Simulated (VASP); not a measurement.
VASP runs on CaSn₃ (space group Pm-3m) share one base input (PBEsol GGA, plane waves, VASP's PBE PAW potentials (set 64)) and change the settings named in each case.

**INCAR**
```
! general
SYSTEM   =  CaSn3
PREC     =  Accurate
ENCUT    =  300
LREAL    =  .FALSE.
LASPH    =  .TRUE.

! electronic loop
EDIFF    =  1E-6
NELM     =  100
ALGO     =  Normal
LMAXMIX  =  4

! smearing
ISMEAR   =  -1
SIGMA    =  0.05

! functional
GGA      =  PS

! ions
ISIF     =  2

! output
LWAVE    =  .FALSE.
LCHARG   =  .FALSE.
```

**KPOINTS**
```
Regular mesh
0
G
  5 5 5
0 0 0
```

**POSCAR**
```
CaSn3
1
    4.7416700000     0.0000000000     0.0000000000
    0.0000000000     4.7416700000     0.0000000000
    0.0000000000     0.0000000000     4.7416700000
Ca Sn
1 3
Direct
  0.0000000000   0.0000000000   0.0000000000
  0.0000000000   0.5000000000   0.5000000000
  0.5000000000   0.0000000000   0.5000000000
  0.5000000000   0.5000000000   0.0000000000
```

POTCAR, in this order: Ca_sv Sn_d (PBE.64 set). Program: vasp_std.

```csv
change,E(σ→0) (eV/atom),pressure (GPa),−TS (eV)
base run,-4.1307,-2.06,-0.0315
"GGA removed, POTCAR Ca_sv Sn_d (LDA.64 set)",-4.3348,-3.69,-0.0324
"GGA_COMPAT = .FALSE., LNONCOLLINEAR = .TRUE., LSORBIT = .TRUE., MAGMOM = 0.0 0.0 0.0 0.0 0.0 0.0 0.0 0.0 0.0 0.0 0.0 0.0, program vasp_ncl",-4.1751,-2.13,-0.0277
KPOINTS 1×1×1 Γ-centred mesh,-2.7288,7.77,-0.0885
```
 Energies of different potentials or functionals have different zeros.  Unless said otherwise, spin-orbit coupling is left out, though it shifts the bands of the heavy elements here. At 300 eV the pressure can carry a Pulay error.

Left out are runs that ran out of time, are held back, or changed the cell or the kind of run, fixed moments of cells without a moment, rows past the twelfth, gaps on odd meshes, pressures of charged cells and columns that move by less than the noise.

The structure comes from a computed database's CaSn3 entry (Pm-3m); how it stands against other phases isn't given here. The cell was not relaxed at this level.
